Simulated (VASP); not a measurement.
Level of theory: optB88-vdW, VASP's PBE PAW potentials (set 64) (plane waves; VASP 6.6.1). For the first row: Run with 520 eV cut-off, 11×11×11 Γ-centred mesh, first-order Methfessel-Paxton smearing of 0.10 eV, potentials In_d Pd.

```tsv
system	energy (eV/atom)
PdIn (CsCl type)	-1.2415
In (bct)	0.6458
Pd (fcc)	-2.2221
```

The references are the elements' solids at the same level; no temperature or zero-point terms are added.

Question: What is the formation energy per atom of PdIn?

Answer: The references average (1×(0.6458) + 1×(-2.2221))/2 = -0.7882 eV, so the formation energy is -1.2415 − (-0.7882) = -0.453 eV/atom.
